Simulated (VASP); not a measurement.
VASP inputs for BeBr$_{2}$ (strained 1T (CdI2) bulk)

INCAR

```
LELF = .TRUE.
LREAL = .FALSE.
SIGMA = 0.01
NBANDS = 15
ENCUT = 520
LWAVE = .FALSE.
LCHARG = .TRUE.
NELM = 120
NSW = 0
ISIF = 2
IBRION = -1
LASPH = .TRUE.
PREC = Accurate
ISMEAR = 0
ALGO = Normal
EDIFF = 1E-7
METAGGA = R2SCAN
```

KPOINTS

```
KPOINTS created by Atomic Simulation Environment
0
Gamma
12 12 4
0 0 0
```

KPOINTS_OPT

```
special points
9
Reciprocal
0.0000000000 0.0000000000 0.0000000000 1
0.5000000000 0.0000000000 0.0000000000 1
0.3333333333 0.3333333333 0.0000000000 1
0.0000000000 0.0000000000 0.5000000000 1
0.5000000000 0.0000000000 0.5000000000 1
0.3333333333 0.3333333333 0.5000000000 1
0.1500000000 0.0000000000 0.0000000000 1
0.5000000000 0.0000000000 0.3000000000 1
0.5000000000 0.0000000000 0.2000000000 1
```

POSCAR

```
Be Br
 1.0000000000000000
     3.6595944468631294    0.0000000000288675    0.0000000000000000
    -1.8297972234565647    3.1693017585174972    0.0000000000000000
     0.0000000000000000    0.0000000000000000    6.4046693722999999
 Be  Br
   1   2
Cartesian
 -0.0000000000000000  0.0000000000000000  0.0000000000000000
 -0.0000000000166667  2.1128678390212872  1.3397676224863495
  1.8297972234232311  1.0564339195250774  5.0649017498136493
```

VASP ran with the recommended PBE PAW datasets (16 valence electrons in the cell).

Question: What does this run give?

Answer: gap between bands v and c 4.80 eV; least direct gap 5.04 eV; pressure -3.2 GPa; largest force 0.03 eV/Å.

Band v is the last that the valence electrons fill when counted band by band, and c is the next. Levels in eV from the top of v:

| point | v−1 | v | c | c+1 |
| --- | --- | --- | --- | --- |
| Γ | -0.27 | -0.02 | 5.02 | 5.66 |
| M | -0.59 | -0.35 | 4.84 | 6.64 |
| K | -0.80 | -0.80 | 5.76 | 8.82 |
| A | -0.29 | -0.29 | 5.66 | 5.89 |
| L | -0.55 | -0.44 | 4.82 | 6.90 |
| H | -0.44 | -0.44 | 6.31 | 7.76 |

Cost: the r2SCAN single point behind this (3 atoms in its input) took 3.8 min of wall time on one MPI rank of Intel Xeon Platinum 8488C. The command was `mpirun -np 1 vasp_std`. The host was shared, so the time is rough.
